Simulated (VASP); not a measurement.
# SrBRh: a set of VASP runs, part 2 of 4

How do the results for SrBRh move with the method? The cell is generated by rule, not measured, and may not be a known phase.

VASP 6.6.1, plane waves and PAW; the level of theory is named at each step.

Still holding for the runs below: The k-mesh is coarse for a metal.

So far, pressure (GPa): step 2 (relaxation of the start cell) -0.00387.

## (3) Second relaxation

Level of this step: PBE; plane waves and PAW (Sr_sv, B, Rh_pv); invented cell (VASP).

The basis stayed that of the start cell while the cell moved. A rerun from the cell reached resets it; the error of the finite cutoff stays. The mesh changes with the cell too.

The input, INCAR:

```
SYSTEM = SrBRh
PREC = Accurate
ENCUT = 420
EDIFF = 1E-06
NELM = 100
ISMEAR = -1
SIGMA = 0.05
LREAL = .FALSE.
ALGO = Normal
GGA = PE
LORBIT = 11
LWAVE = .FALSE.
LCHARG = .FALSE.
IBRION = 2
NSW = 60
ISIF = 3
EDIFFG = -0.01
```

The input, POSCAR:

```
SrBRh
1.0
    3.5515434552     -0.0000000009      0.0000000000
   -1.7757717342      3.0757268615      0.0000000000
    0.0000000000      0.0000000000      5.5509464864
Sr B Rh
1 1 1
Direct
    0.0000000000      0.0000000000      0.5000000000
    0.0000000000      0.0000000000      0.0000000000
    0.6666666700      0.3333333300      0.0000000000
```

The input, KPOINTS:

```
Automatic mesh
0
Gamma
9 9 5
0 0 0
```

Potentials, in the order of the species: Sr_sv, B and Rh_pv (PBE family, release 64).

Command:

```console
> mpirun -np 1 vasp_std
```

Log:

```text
[... set-up lines as in an earlier step ...]
 entering main loop
       N       E                     dE             d eps       ncg     rms          rms(c)
DAV:   1     0.178092592310E+03    0.17809E+03   -0.14948E+04  1392   0.130E+03
DAV:   2    -0.871007527115E+01   -0.18680E+03   -0.18330E+03  1470   0.353E+02
DAV:   3    -0.172388767332E+02   -0.85288E+01   -0.84074E+01  2218   0.637E+01
DAV:   4    -0.173785531186E+02   -0.13968E+00   -0.13949E+00  1598   0.647E+00
DAV:   5    -0.173823135375E+02   -0.37604E-02   -0.37599E-02  1900   0.814E-01    0.224E+01
DAV:   6    -0.163038648719E+02    0.10784E+01   -0.20727E+01  1362   0.288E+01    0.992E+00
DAV:   7    -0.157242193315E+02    0.57965E+00   -0.94172E+00  1536   0.197E+01    0.114E+01
DAV:   8    -0.155533679063E+02    0.17085E+00   -0.94290E-01  1492   0.532E+00    0.487E+00
DAV:   9    -0.155397768504E+02    0.13591E-01   -0.10313E-01  1438   0.238E+00    0.429E-01
DAV:  10    -0.155396019909E+02    0.17486E-03   -0.57752E-03  1674   0.461E-01    0.181E-01
DAV:  11    -0.155396561384E+02   -0.54148E-04   -0.42330E-04  1700   0.124E-01    0.570E-02
DAV:  12    -0.155396576887E+02   -0.15504E-05   -0.78522E-05  1486   0.707E-02    0.123E-02
DAV:  13    -0.155396591653E+02   -0.14766E-05   -0.72741E-06  1612   0.224E-02    0.680E-03
DAV:  14    -0.155396590131E+02    0.15223E-06   -0.45527E-07   778   0.541E-03
   1 F= -.15539659E+02 E0= -.15531741E+02  d E =-.155397E+02
 curvature:   0.00 expect dE= 0.000E+00 dE for cont linesearch  0.000E+00
 trial: gam= 0.00000 g(F)=  0.567E-44 g(S)=  0.465E-02 ort = 0.000E+00 (trialstep = 0.100E+01)
 search vector abs. value=  0.465E-02
 bond charge predicted
       N       E                     dE             d eps       ncg     rms          rms(c)
DAV:   1    -0.155652391922E+02   -0.25580E-01   -0.90144E-01  1296   0.812E+00    0.106E+00
DAV:   2    -0.155501620181E+02    0.15077E-01   -0.92896E-02  1426   0.226E+00    0.709E-01
DAV:   3    -0.155447907477E+02    0.53713E-02   -0.38804E-02  1530   0.122E+00    0.324E-01
DAV:   4    -0.155421310441E+02    0.26597E-02   -0.80264E-03  1424   0.561E-01    0.110E-01
DAV:   5    -0.155420784574E+02    0.52587E-04   -0.43242E-04  1962   0.123E-01    0.692E-02
DAV:   6    -0.155420775561E+02    0.90126E-06   -0.35022E-05  1764   0.381E-02    0.197E-02
DAV:   7    -0.155420772628E+02    0.29328E-06   -0.90137E-06  1858   0.195E-02
   2 F= -.15542077E+02 E0= -.15534263E+02  d E =-.241825E-02
[...]
3 F= -.15542080E+02 E0= -.15534271E+02  d E =-.242087E-02
[...]
4 F= -.15542263E+02 E0= -.15534552E+02  d E =-.183231E-03
 trial-energy change:   -0.000183  1 .order   -0.000191   -0.000505    0.000123
 step:   0.7954(harm=  0.8077)  dis= 0.00000  next Energy=   -15.542276 (dE=-0.196E-03)
 bond charge predicted
       N       E                     dE             d eps       ncg     rms          rms(c)
DAV:   1    -0.155428885936E+02   -0.62605E-03   -0.93999E-03  1334   0.945E-01    0.207E-01
DAV:   2    -0.155429198968E+02   -0.31303E-04   -0.12207E-02  1442   0.718E-01    0.219E-01
DAV:   3    -0.155422899894E+02    0.62991E-03   -0.35113E-03  1436   0.350E-01    0.291E-02
DAV:   4    -0.155422796917E+02    0.10298E-04   -0.13811E-04  1432   0.650E-02    0.359E-02
DAV:   5    -0.155422793175E+02    0.37417E-06   -0.11474E-05  1840   0.190E-02    0.244E-02
DAV:   6    -0.155422789218E+02    0.39576E-06   -0.45088E-06  1278   0.130E-02
   5 F= -.15542279E+02 E0= -.15534545E+02  d E =-.199036E-03
 curvature:  -0.43 expect dE=-0.349E-06 dE for cont linesearch -0.349E-06
 trial: gam= 0.00000 g(F)=  0.251E-42 g(S)=  0.811E-06 ort =-0.209E-04 (trialstep = 0.962E+00)
 search vector abs. value=  0.811E-06
 reached required accuracy - stopping structural energy minimisation
```

Elapsed: 57 s, on 1 MPI rank of Intel Xeon Platinum 8375C at 2.90GHz (Ice Lake), shared host; peak memory 0.18 GiB.

From OUTCAR (step 3):

```text
  LATTYP: Found a hexagonal cell.
 ALAT       =     3.5515434552
 C/A-ratio  =     1.5629673567

The static configuration has the point symmetry D_3h.

 Found     36 irreducible k-points:

   k-points           NKPTS =     36   k-points in BZ     NKDIM =     36   number of bands    NBANDS=     18

   dimension x,y,z NGX =    24 NGY =   24 NGZ =   40
   dimension x,y,z NGXF=    48 NGYF=   48 NGZF=   80

   ENCUT  =  420.0 eV  30.87 Ry    5.56 a.u.   5.93  5.93  9.28*2*pi/ulx,y,z

   NELECT =      28.0000    total number of electrons

 E-fermi :   4.9833

 k-point     1 :       0.0000    0.0000    0.0000
  band No.  band energies     occupation
    ...
     11       1.5542      2.00000
     12       3.1374      2.00000
     13       3.1374      2.00000
     14       3.8055      2.00000
     15       4.9160      1.58718
     16       8.1076      0.00000
     17       8.1076      0.00000
     18      10.7382      0.00000

 k-point     2 :       0.1111   -0.0000    0.0000
  band No.  band energies     occupation
    ...
     10       0.5654      2.00000
     11       1.7273      2.00000
     12       2.6749      2.00000
     13       3.1017      2.00000
     14       4.3237      2.00000
     15       5.1062      0.15791
     16       7.6643      0.00000
     17       8.3798      0.00000
     18       9.5902      0.00000

  Total        0.0021783      0.0021783      0.0063965     -0.0000000     -0.0000000     -0.0000000
  in kB        0.0575766      0.0575766      0.1690725     -0.0000000     -0.0000000     -0.0000000
  external PRESSURE =       0.0947419 kB  Pullay stress =       0.0000000 kB

  energy-cutoff  :      420.00
  volume of cell :       60.62
      direct lattice vectors                 reciprocal lattice vectors
     3.565405080 -0.000000001  0.000000000     0.280473040  0.161931185 -0.000000000
    -1.782702547  3.087731381 -0.000000000     0.000000000  0.323862369 -0.000000000
     0.000000000  0.000000000  5.505956387    -0.000000000  0.000000000  0.181621489

 POSITION                                       TOTAL-FORCE (eV/Angst)
 -----------------------------------------------------------------------------------
     -0.00000      0.00000      2.75298         0.000000     -0.000000      0.000000
      0.00000      0.00000      0.00000         0.000000     -0.000000      0.000000
      1.78270      1.02924      0.00000        -0.000000      0.000000     -0.000000
 -----------------------------------------------------------------------------------
    total drift:                               -0.000025      0.000015      0.000000

  FREE ENERGIE OF THE ION-ELECTRON SYSTEM (eV)
  ---------------------------------------------------
  free  energy   TOTEN  =       -15.5422789218 eV

  energy  without entropy=      -15.5268112986  energy(sigma->0) =      -15.53454511

 total charge
# of ion       s       p       d       tot
------------------------------------------
    1        2.054   5.746   0.265   8.066
    2        0.762   1.004   0.000   1.767
    3        0.473   6.227   7.225  13.925
--------------------------------------------------
tot          3.289  12.978   7.491  23.758

[... 2 parts as in an earlier step ...]

[... 7 further parts left out ...]
```

CONTCAR:

```
SrBRh
   1.00000000000000
     3.5654050800782278   -0.0000000009366688    0.0000000000000000
    -1.7827025466935873    3.0877313808730871   -0.0000000000000000
     0.0000000000000000    0.0000000000000000    5.5059563868770036
  Sr              B               Rh
     1     1     1
Direct
     0.0000000000000000    0.0000000000000000    0.5000000000000000
     0.0000000000000000    0.0000000000000000    0.0000000000000000
     0.6666666699999979    0.3333333300000021    0.0000000000000000
```

Relaxation path:

```tsv
step	energy less that of the first step (eV)	largest force (eV/Å)	pressure (GPa)	volume (Å³)
1	0.0000	0.0000	0.17	60.64
2	-0.0024	0.0000	-0.27	60.82
3	-0.0024	0.0000	-0.25	60.83
4	-0.0026	0.0000	0.07	60.56
5	-0.0026	0.0000	0.01	60.62
```

```tsv
conventional cell, symmetrised	before	after	change
a (Å)	3.552	3.565	+0.4 %
b (Å)	3.552	3.565	+0.4 %
c (Å)	5.551	5.506	-0.8 %
volume (Å³/atom)	20.21	20.21	-0.0 %
```

Final coordinates:

```
Sr B Rh
1.0
     3.56541    0.00000    0.00000
    -1.78270    3.08773    0.00000
     0.00000    0.00000    5.50596
Sr B Rh
1 1 1
Cartesian
  0.0000 0.0000 2.7530
  0.0000 0.0000 0.0000
  1.7827 1.0292 0.0000
```

Numbers from this step:

```yaml
irreducible_k_points: 36
free_energy_toten: -15.54 eV
energy_at_zero_smearing: -15.53 eV
fermi_energy: 4.983 eV
pressure: 0.009474 GPa
scf_cycles_over_all_ionic_steps: 40
```

It ends with forces that vanish by symmetry and a pressure of 0.01 GPa. The volume moved by only 0.03 %, so the volume is settled.

## (4) Reference run

A single point writes out density, ELF and potential.

Edit INCAR of step 3 so:

```diff
@@ -12,6 +12,5 @@
 LWAVE = .FALSE.
-LCHARG = .FALSE.
-IBRION = 2
-NSW = 60
-ISIF = 3
-EDIFFG = -0.01
+LCHARG = .TRUE.
+ISIF = 2
+LELF = .TRUE.
+LVHAR = .TRUE.
```

The input, POSCAR:

```
SrBRh
1.0
    3.5654050801     -0.0000000009      0.0000000000
   -1.7827025467      3.0877313809      0.0000000000
    0.0000000000      0.0000000000      5.5059563869
Sr B Rh
1 1 1
Direct
    0.0000000000      0.0000000000      0.5000000000
    0.0000000000      0.0000000000      0.0000000000
    0.6666666700      0.3333333300      0.0000000000
```

KPOINTS is that of step 3.

Command:

```console
> mpirun -np 1 vasp_std
```

Log:

```text
[... set-up lines as in an earlier step ...]
 entering main loop
       N       E                     dE             d eps       ncg     rms          rms(c)
DAV:   1     0.177918950712E+03    0.17792E+03   -0.14884E+04  1360   0.130E+03
DAV:   2    -0.861670728196E+01   -0.18654E+03   -0.18307E+03  1494   0.349E+02
DAV:   3    -0.172429357857E+02   -0.86262E+01   -0.85333E+01  2206   0.646E+01
DAV:   4    -0.173905201371E+02   -0.14758E+00   -0.14736E+00  1574   0.645E+00
DAV:   5    -0.173946071173E+02   -0.40870E-02   -0.40860E-02  1914   0.862E-01    0.228E+01
DAV:   6    -0.163538722774E+02    0.10407E+01   -0.21363E+01  1356   0.291E+01    0.100E+01
DAV:   7    -0.157222185773E+02    0.63165E+00   -0.96740E+00  1520   0.201E+01    0.115E+01
DAV:   8    -0.155559939692E+02    0.16622E+00   -0.88157E-01  1492   0.542E+00    0.480E+00
DAV:   9    -0.155424192148E+02    0.13575E-01   -0.10766E-01  1444   0.242E+00    0.452E-01
DAV:  10    -0.155422483371E+02    0.17088E-03   -0.56009E-03  1652   0.482E-01    0.182E-01
DAV:  11    -0.155423000823E+02   -0.51745E-04   -0.39513E-04  1702   0.116E-01    0.606E-02
DAV:  12    -0.155423051662E+02   -0.50838E-05   -0.77977E-05  1496   0.717E-02    0.124E-02
DAV:  13    -0.155423067434E+02   -0.15772E-05   -0.82308E-06  1552   0.241E-02    0.759E-03
DAV:  14    -0.155423065004E+02    0.24305E-06   -0.78702E-07   768   0.670E-03
   1 F= -.15542307E+02 E0= -.15534574E+02  d E =-.154644E-01
```

It took 21 s on 1 MPI rank; peak memory 0.18 GiB.

From OUTCAR (step 4):

```text
  LATTYP: Found a hexagonal cell.
 ALAT       =     3.5654050801
 C/A-ratio  =     1.5442723234

The static configuration has the point symmetry D_3h.

 Found     36 irreducible k-points:

   ENCUT  =  420.0 eV  30.87 Ry    5.56 a.u.   5.96  5.96  9.20*2*pi/ulx,y,z

   NELECT =      28.0000    total number of electrons

 E-fermi :   4.9834

 k-point     1 :       0.0000    0.0000    0.0000
  band No.  band energies     occupation
    ...
     11       1.5541      2.00000
     12       3.1370      2.00000
     13       3.1370      2.00000
     14       3.8055      2.00000
     15       4.9160      1.58760
     16       8.1079      0.00000
     17       8.1079      0.00000
     18      10.7385      0.00000

 k-point     2 :       0.1111    0.0000    0.0000
  band No.  band energies     occupation
    ...
     10       0.5655      2.00000
     11       1.7272      2.00000
     12       2.6747      2.00000
     13       3.1014      2.00000
     14       4.3237      2.00000
     15       5.1062      0.15798
     16       7.6646      0.00000
     17       8.3801      0.00000
     18       9.5903      0.00000

  Total        0.0092533      0.0092533     -0.0062173     -0.0000000      0.0000000     -0.0000000
  in kB        0.2445819      0.2445819     -0.1643354     -0.0000000      0.0000000     -0.0000000
  external PRESSURE =       0.1082761 kB  Pullay stress =       0.0000000 kB

  energy-cutoff  :      420.00
  volume of cell :       60.62
      direct lattice vectors                 reciprocal lattice vectors
     3.565405080 -0.000000001  0.000000000     0.280473040  0.161931185  0.000000000
    -1.782702547  3.087731381  0.000000000     0.000000000  0.323862369  0.000000000
     0.000000000  0.000000000  5.505956387     0.000000000  0.000000000  0.181621489

 POSITION                                       TOTAL-FORCE (eV/Angst)
 -----------------------------------------------------------------------------------
      0.00000      0.00000      2.75298        -0.000000      0.000000      0.000000
      0.00000      0.00000      0.00000        -0.000000      0.000000      0.000000
      1.78270      1.02924      0.00000         0.000000     -0.000000      0.000000
 -----------------------------------------------------------------------------------
    total drift:                               -0.000025      0.000015      0.000000

  FREE ENERGIE OF THE ION-ELECTRON SYSTEM (eV)
  ---------------------------------------------------
  free  energy   TOTEN  =       -15.5423065004 eV

  energy  without entropy=      -15.5268421055  energy(sigma->0) =      -15.53457430

 total charge
# of ion       s       p       d       tot
------------------------------------------
    1        2.054   5.746   0.265   8.066
    2        0.762   1.004   0.000   1.767
    3        0.473   6.227   7.226  13.926
--------------------------------------------------
tot          3.289  12.978   7.491  23.758

[... 3 parts as in an earlier step ...]

[... 7 further parts left out ...]
```

Numbers from this step:

| Quantity | Value |
| --- | --- |
| SCF cycles | 14 |
| pressure | 0.01083 GPa |

Valence density in the ac plane at fractional y = 0.000, with atoms of Sr and B within 0.2 Å of it. It is the smooth field of the valence electrons, not physical close to the nuclei.

Values in e/Å³, 21 rows by 14 columns, each cell a mean:
```
0.4 0.6 0.7 0.5 0.4 0.4 0.4 0.4 0.4 0.4 0.4 0.6 0.7 0.6
0.5 0.5 0.5 0.4 0.3 0.3 0.3 0.3 0.3 0.3 0.3 0.4 0.5 0.5
0.4 0.4 0.3 0.3 0.2 0.2 0.2 0.2 0.2 0.2 0.2 0.3 0.4 0.4
0.2 0.2 0.2 0.2 0.2 0.1 0.1 0.1 0.1 0.1 0.2 0.2 0.2 0.2
0.2 0.2 0.1 0.1 0.1 0.1 0.1 0.1 0.1 0.1 0.1 0.1 0.2 0.2
0.2 0.2 0.2 0.1 0.1 0.1 0.1 0.1 0.1 0.1 0.1 0.1 0.2 0.2
0.8 0.6 0.4 0.2 0.1 0.1 0.1 0.1 0.1 0.1 0.1 0.3 0.5 0.7
1.8 1.5 1.0 0.5 0.2 0.1 0.1 0.1 0.1 0.1 0.2 0.6 1.1 1.6
2.9 2.5 1.8 0.9 0.3 0.1 0.1 0.1 0.1 0.1 0.4 1.1 1.9 2.6
3.5 3.2 2.4 1.2 0.4 0.2 0.1 0.1 0.1 0.2 0.6 1.5 2.6 3.3
3.5 3.2 2.4 1.3 0.5 0.2 0.1 0.1 0.1 0.2 0.6 1.6 2.6 3.3
3.2 2.8 2.0 1.0 0.4 0.1 0.1 0.1 0.1 0.2 0.5 1.3 2.2 2.9
2.0 1.7 1.1 0.5 0.2 0.1 0.1 0.1 0.1 0.1 0.3 0.7 1.3 1.8
0.9 0.8 0.5 0.3 0.1 0.1 0.1 0.1 0.1 0.1 0.1 0.3 0.6 0.8
0.3 0.3 0.2 0.1 0.1 0.1 0.1 0.1 0.1 0.1 0.1 0.2 0.2 0.3
0.2 0.2 0.1 0.1 0.1 0.1 0.1 0.1 0.1 0.1 0.1 0.1 0.1 0.2
0.2 0.2 0.2 0.2 0.1 0.1 0.1 0.1 0.1 0.1 0.1 0.2 0.2 0.2
0.3 0.3 0.3 0.2 0.2 0.2 0.2 0.2 0.2 0.2 0.2 0.3 0.3 0.3
0.5 0.5 0.5 0.4 0.3 0.3 0.3 0.3 0.3 0.3 0.3 0.4 0.5 0.5
0.5 0.6 0.6 0.5 0.4 0.4 0.4 0.4 0.4 0.4 0.4 0.5 0.6 0.6
0.3 0.6 0.7 0.6 0.5 0.4 0.4 0.5 0.4 0.4 0.5 0.6 0.7 0.5
```
Columns run along a (3.6 Å), rows up along c (5.5 Å). Atoms in or near the plane, at fractional coordinates: Sr at (0.00, 0.50), B at (0.00, 0.00).

ELF in the ac plane at fractional y = 0.000, with atoms of Sr and B within 0.2 Å of it. It is the smooth field of the valence electrons, not physical close to the nuclei.

Ten even steps from '_' (0.04) to '@' (0.81), each cell a mean:
```
__--##%%++::....::--**%%**::
--++%%##++::::..::--++%%##++
**##%%##==--::::::--++######
++++++++==--::::::--==++++++
......::::--------::::::....
....____....::--::..______..
####++::____..::..____::++##
@@@@@@**::____..____--##@@@@
@@@@@@%%==..______..**@@@@@@
##%%@@@@**::______::##@@@@%%
##%%@@@@**::______::##@@@@%%
%%@@@@@@++..______::**@@@@@@
@@@@@@##::____..____--%%@@@@
%%##**--____..::..__..--**%%
--::..____..::--::..____..::
........::::------::::......
========----::::::--========
**####**==--::::::--++**####
==**%%##++::::..::--++%%%%**
..--##%%++::....::--**%%##--
__::##%%++::::..::--**%%**..
```
Columns run along a (3.6 Å), rows up along c (5.5 Å). Atoms in or near the plane, at fractional coordinates: Sr at (0.00, 0.50), B at (0.00, 0.00).

Electrostatic potential energy in the ac plane at fractional y = 0.000, with atoms of Sr and B within 0.2 Å of it. With pseudopotentials it is smooth inside the atoms' cores, unlike the true potential.

Ten even steps from '_' (-29 eV) to '@' (2 eV), each cell a mean:
```
**::..##%%%%##**##%%%%++..--
__..++%%@@@@%%%%%%@@%%##==..
++**%%@@@@@@@@@@@@@@@@%%##**
%%%%@@@@@@@@@@@@@@@@@@@@@@%%
%%%%@@@@@@@@@@@@@@@@@@@@%%%%
####%%%%@@@@@@@@@@@@@@%%%%##
++++**##%%@@@@@@@@@@%%##**++
----==**##%%@@@@@@%%##++==--
..::--==**##%%%%%%##**==--::
____::==++##%%%%%%##++--..__
____::==++##%%%%%%##++--..__
__..::==**##%%%%%%##++==::..
----==++##%%@@@@%%%%**++==--
==++++##%%@@@@@@@@%%%%**++++
**####%%@@@@@@@@@@@@%%%%##**
%%%%%%@@@@@@@@@@@@@@@@@@%%%%
%%%%@@@@@@@@@@@@@@@@@@@@@@%%
####%%@@@@@@@@@@@@@@@@@@%%##
__::++%%@@@@%%%%%%@@@@%%++..
==..::##%%%%######%%%%**..::
@@==__**%%%%****##%%%%++__**
```
Columns run along a (3.6 Å; values clipped at the 3rd and 97th percentile), rows up along c (5.5 Å). Atoms in or near the plane, at fractional coordinates: Sr at (0.00, 0.50), B at (0.00, 0.00).

In this run the pressure is 0.01 GPa, small enough to go on.

(Continued in part 3 of 4.)

[Lines on the potential files, build, host, timing and source positions are cut from VASP's logs without a mark.]

[Logs are printed without paths, hosts, clocks, repeated set-up lines and the standing remarks that a program may print on its own settings, such as how far it seeks lower states.]

[Hosts, paths, dates, database ids (printed as entryN), source tags and the programs' standing remarks are cut or masked in the printed files.]

[A measured line is paired with the nearest computed mode of its activity, which favours agreement.]

[In band tables of VASP the shares of atoms and orbitals are scaled to a sum of 1 inside the atoms' spheres.]
